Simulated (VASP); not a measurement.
All values below come from PBE GGA, VASP's PBE PAW potentials (set 64) (plane waves; VASP).

A VASP calculation is set up with these files.

POSCAR:
```
FeO
1
    4.5085765562     2.4860809200     2.4860809200
    2.4860809200     4.5085765562     2.4860809200
    2.4860809200     2.4860809200     4.5085765562
Fe O
2 2
Direct
  0.0000000000   0.0000000000   0.0000000000
  0.5000000000   0.5000000000   0.5000000000
  0.2500000000   0.2500000000   0.2500000000
  0.7500000000   0.7500000000   0.7500000000
```

**KPOINTS**
```
k-points along high-symmetry lines
12
Line-mode
Reciprocal
  0.000000   0.000000   0.000000 ! GAMMA
  0.500000   0.500000   0.500000 ! T

  0.500000   0.500000   0.500000 ! T
  0.812500   0.187500   0.500000 ! H_2

  0.500000  -0.187500   0.187500 ! H_0
  0.500000   0.000000  -0.000000 ! L

  0.500000   0.000000  -0.000000 ! L
  0.000000   0.000000   0.000000 ! GAMMA

  0.000000   0.000000   0.000000 ! GAMMA
  0.343750  -0.343750  -0.000000 ! S_0

  0.656250  -0.000000   0.343750 ! S_2
  0.500000   0.000000   0.500000 ! F

  0.500000   0.000000   0.500000 ! F
  0.000000   0.000000   0.000000 ! GAMMA
```

### INCAR
```
# general
SYSTEM   =  FeO
PREC     =  Accurate
ENCUT    =  520
LREAL    =  .False.
LASPH    =  .True.
ICHARG   =  11

# electronic loop
EDIFF    =  1E-6
NELM     =  100
ALGO     =  Normal
LMAXMIX  =  4

# smearing
ISMEAR   =  0
SIGMA    =  0.05

# functional
GGA      =  PE

# spin
ISPIN    =  2
MAGMOM   =  3.4 -3.4 0.0 0.0

# output
LWAVE    =  .False.
LCHARG   =  .False.
LORBIT   =  10
```

POTCAR, in this order: Fe O (PBE.64 set). Program: vasp_std. Read from the step before: CHGCAR.

Output

### OSZICAR
```
       N       E                     dE             d eps       ncg     rms          rms(c)
DAV:   1     0.223673915478E+03    0.22367E+03   -0.14060E+04  6080   0.190E+03
DAV:   2     0.170960245219E+01   -0.22196E+03   -0.21499E+03  6138   0.393E+02
DAV:   3    -0.272198827444E+02   -0.28929E+02   -0.26718E+02  8414   0.142E+02
DAV:   4    -0.287406198656E+02   -0.15207E+01   -0.14804E+01  7064   0.334E+01
DAV:   5    -0.287791083448E+02   -0.38488E-01   -0.38428E-01  7682   0.500E+00
DAV:   6    -0.287804129560E+02   -0.13046E-02   -0.13041E-02  7712   0.801E-01
DAV:   7    -0.287804431660E+02   -0.30210E-04   -0.30209E-04  7928   0.105E-01
DAV:   8    -0.287804440329E+02   -0.86686E-06   -0.86787E-06  5452   0.146E-02
   1 F= -.28780444E+02 E0= -.28776692E+02  d E =-.750415E-02  mag=     0.0000
```

File OUTCAR:
```



 magnetization (x)

# of ion       s       p       d       tot
------------------------------------------
    1        0.009  -0.006   3.380   3.384
    2       -0.009   0.006  -3.380  -3.384
    3        0.000   0.000   0.000   0.000
    4        0.000   0.000   0.000   0.000
--------------------------------------------------
tot          0.000   0.000  -0.000  -0.000
```
(Selected blocks of OUTCAR.)

File OUTCAR:
```
 val. band max:        6.2827982866   @ k =   0.1364   0.0000   0.1364

 cond. band min:       6.2860706731   @ k =   0.6278   0.0000   0.3722



 spin component 1

 k-point     1 :       0.0000    0.0000    0.0000
  band No.  band energies     occupation
      1     -14.2340      1.00000
      2     -13.3120      1.00000
      3      -2.4765      1.00000
      4       0.9750      1.00000
      5       0.9750      1.00000
      6       2.0685      1.00000
      7       2.7815      1.00000
      8       3.1367      1.00000
      9       3.1367      1.00000
     10       3.2779      1.00000
     11       3.2779      1.00000
     12       4.2579      1.00000
     13       4.2579      1.00000
     14       5.7526      1.00000
     15       6.3710      0.00719
     16       6.3710      0.00717
     17       7.3886      0.00000
     18       8.1248      0.00000

 k-point     2 :       0.0455    0.0455    0.0455
  band No.  band energies     occupation
      1     -14.2299      1.00000
      2     -13.3174      1.00000
      3      -2.4609      1.00000
      4       0.9792      1.00000
      5       0.9793      1.00000
      6       1.9947      1.00000
      7       2.8252      1.00000
      8       3.1322      1.00000
      9       3.1322      1.00000
     10       3.2544      1.00000
     11       3.2544      1.00000
     12       4.2869      1.00000
     13       4.2870      1.00000
     14       5.7621      1.00000
     15       6.3701      0.00770
     16       6.3702      0.00768
     17       7.4098      0.00000
     18       8.1194      0.00000

 k-point     3 :       0.0909    0.0909    0.0909
  band No.  band energies     occupation
      1     -14.2176      1.00000
      2     -13.3335      1.00000
      3      -2.4144      1.00000
      4       0.9919      1.00000
      5       0.9919      1.00000
      6       1.8124      1.00000
      7       2.9194      1.00000
      8       3.1071      1.00000
...
```

The density is held fixed in this step, so its total energy and stress have no physical meaning.

The compound is FeO in the rock salt, AFM-II order structure. It was relaxed first.
